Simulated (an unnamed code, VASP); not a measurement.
# Zn21H54S20 (H-capped ZnS nanowire along [111]): VASP beside the unnamed code, part 2 of 2

Wanted: the spread between two codes on one cell, functional and k mesh. Of the first pair: The structure shown is the start of the unnamed-code relaxation below; VASP solves that cell, so the two are compared at the walk's first step.

VASP 6.6.1 and the unnamed code.

So far. Step 4 (Differences): The forces differ by 18 meV/Å r.m.s., which is 18.4 % of the r.m.s. force of 0.099 eV/Å (both taken over all components). Where the cell holds vacuum, a pressure given here is an average over it and none of the material. Step 5 (unnamed code: relaxation, PBE): This is the run of step 2 again, met here at its other cell.

## Step 6: VASP: single point, PBE, relaxed atoms in a fixed cell, pair 2

Level of this step: PBE; plane waves and PAW (Zn, S, H) (VASP).

The same cell, functional, mesh and smearing now go to VASP, with its own data sets.

The input, INCAR:

```
SYSTEM = Zn21H54S20
PREC = Accurate
ENCUT = 400
EDIFF = 1E-06
NELM = 120
ISMEAR = -1
SIGMA = 0.025
LREAL = Auto
ALGO = Normal
GGA = PE
NBANDS = 280
LORBIT = 11
LWAVE = .FALSE.
LCHARG = .FALSE.
ISIF = 2
LASPH = .TRUE.
GGA_COMPAT = .FALSE.
EFERMI = MIDGAP
NCORE = 2
```

The input, POSCAR:

```
Zn21H54S20
1.0
   15.3558800000      0.0000000000      0.0000000000
    0.0000000000     16.1411500000      0.0000000000
    0.0000000000      0.0000000000     28.1059900000
Zn S H
21 20 54
Direct
    0.4962400000      0.5057300000      0.9880900000
    0.4562800000      0.6365600000      0.1027300000
[... 3 atom lines left out ...]
    0.4854600000      0.5050800000      0.3262500000
    0.5272800000      0.6450700000      0.4306800000
    0.3666300000      0.4769200000      0.4636600000
    0.4148900000      0.5590400000      0.5377900000
    0.4944400000      0.3649200000      0.5415500000
    0.5023000000      0.5038200000      0.6515400000
[... 1 atom line left out ...]
    0.3503800000      0.4857400000      0.7661500000
[... 4 atom lines left out ...]
    0.6107900000      0.4294300000      0.4333200000
    0.6818300000      0.5728800000      0.5547400000
[... 5 atom lines left out ...]
    0.3539700000      0.5632100000      0.3001100000
    0.4993700000      0.3670100000      0.3019000000
    0.4911700000      0.5104100000      0.4131200000
    0.5438700000      0.6323300000      0.5159000000
    0.3916900000      0.5886500000      0.6170700000
    0.4755200000      0.3689400000      0.6252300000
    0.4916100000      0.5084600000      0.7376700000
[... 5 atom lines left out ...]
    0.6058400000      0.5852200000      0.3022700000
    0.6319400000      0.4417700000      0.5173600000
    0.6448900000      0.5468600000      0.6350500000
[... 9 atom lines left out ...]
    0.2981400000      0.5046800000      0.3161800000
    0.3003800000      0.6884000000      0.3943000000
[... 1 atom line left out ...]
    0.5780200000      0.3501700000      0.3215300000
    0.4555900000      0.2440800000      0.3966200000
    0.5372400000      0.7277800000      0.4043800000
    0.2869300000      0.6884100000      0.4200500000
    0.5308600000      0.7097300000      0.5329800000
    0.4556800000      0.2420500000      0.4233700000
    0.2993900000      0.4120700000      0.4482300000
    0.4354100000      0.4545600000      0.5234000000
    0.3428200000      0.5705800000      0.4937100000
    0.3633300000      0.7030800000      0.7445000000
    0.3242600000      0.5363200000      0.6251200000
    0.4864900000      0.2861800000      0.5104700000
    0.3883500000      0.3023200000      0.7427000000
    0.5524700000      0.3345300000      0.6378900000
[... 3 atom lines left out ...]
    0.2655000000      0.4783300000      0.7376300000
    0.3898700000      0.2927700000      0.7689600000
[... 11 atom lines left out ...]
    0.7230800000      0.5946300000      0.4110400000
    0.5803700000      0.6599700000      0.3192200000
    0.7330800000      0.6005500000      0.4371000000
    0.6685500000      0.3743400000      0.4016700000
    0.6988300000      0.3878800000      0.5219100000
    0.7640900000      0.6166900000      0.5356700000
    0.6406600000      0.6260600000      0.6508600000
[... 1 atom line left out ...]
    0.6301400000      0.3363100000      0.7354200000
[... 4 atom lines left out ...]
    0.6840600000      0.5056000000      0.9823900000
```

The input, KPOINTS:

```
Automatic mesh
0
Gamma
1 1 1
0 0 0
```

Potentials, in the order of the species: Zn, S and H (PBE family, release 64).

The run is started by

```bash
$ mpirun -np 8 vasp_gam
```

The log of the run:

```text
[... set-up lines as in an earlier step ...]
 entering main loop
       N       E                     dE             d eps       ncg     rms          rms(c)
DAV:   1     0.271362833992E+04    0.27136E+04   -0.14312E+05   680   0.969E+02
DAV:   2     0.167793428595E+03   -0.25458E+04   -0.24843E+04   704   0.233E+02
DAV:   3    -0.302892026400E+03   -0.47069E+03   -0.46878E+03   728   0.957E+01
DAV:   4    -0.322803201450E+03   -0.19911E+02   -0.19835E+02   664   0.218E+01
[...]
DAV:  32    -0.299662896800E+03   -0.64545E-05   -0.18511E-07   432   0.546E-04    0.232E-04
DAV:  33    -0.299662899625E+03   -0.28253E-05   -0.11160E-07   448   0.500E-04    0.352E-04
DAV:  34    -0.299662900153E+03   -0.52842E-06   -0.17135E-09   472   0.296E-04
   1 F= -.29966290E+03 E0= -.29966290E+03  d E =0.000000E+00
```

OUTCAR, selected parts (step 6):

```text
  FREE ENERGIE OF THE ION-ELECTRON SYSTEM (eV)
  ---------------------------------------------------
  free  energy   TOTEN  =      -299.6629001535 eV

  energy  without entropy=     -299.6629001535  energy(sigma->0) =     -299.66290015

[... 1 part as in an earlier step ...]
```

## Step 7: Differences

Compared:

```csv
quantity,unnamed code,VASP,difference
gap on the k mesh (eV),4.047,4.044,+0.003
```

Forces on 8 of the 95 atoms, those with the largest forces and the largest differences (eV/Å; atoms numbered as in POSCAR):

```
atom        unnamed x, y, z           VASP x, y, z
 S26    0.007, 0.002, 0.006   0.041, -0.020, 0.039
 S28   -0.011, 0.033, 0.005   -0.010, 0.081, 0.031
 S29   0.000, -0.007, 0.008  -0.047, -0.020, 0.029
 S35   -0.004, 0.000, 0.001  -0.039, -0.021, 0.035
 S39    0.004, 0.019, 0.005    0.013, 0.059, 0.036
 H56  0.008, -0.020, -0.004  0.015, -0.062, -0.021
 H62   0.012, 0.012, -0.009   0.048, 0.039, -0.018
 H88  0.000, -0.019, -0.002  0.001, -0.060, -0.020
```

The forces differ by 18 meV/Å r.m.s., where the r.m.s. force is 0.006 eV/Å in the unnamed code and 0.020 eV/Å in VASP: the atoms lie near their places of rest in the unnamed code, so a percentage would say little (all taken over all components). A gap on the mesh is an upper bound, since the band edges may lie between its points. Where the cell holds vacuum, a pressure given here is an average over it and none of the material.

## Step 8: Summary of results

```
r.m.s. force difference (single point, PBE, start cell, pair 1)                    : 18 meV/Å
r.m.s. force difference (single point, PBE, relaxed atoms in a fixed cell, pair 2) : 18 meV/Å
```

The r.m.s. force difference is 18 meV/Å (single point, PBE, relaxed atoms in a fixed cell, pair 2), beyond the 12 meV/Å picked in this series as the mark of a large difference. What causes the difference of the single point, PBE, start cell, pair 1 pair stays open here. What causes the difference of the single point, PBE, relaxed atoms in a fixed cell, pair 2 pair stays open here. Such differences can come from data sets, numerical settings and the points named under the comparisons, not from the functional's error against experiment.

[Lines on the potential files, build, host, timing and source positions are cut from VASP's logs without a mark.]

[Logs are printed without paths, hosts, clocks, repeated set-up lines and the standing remarks that a program may print on its own settings, such as how far it seeks lower states.]

[Hosts, paths, dates, database ids (printed as entryN), source tags and the programs' standing remarks are cut or masked in the printed files.]

[VASP runs that did not converge can be left out without a line of their own.]
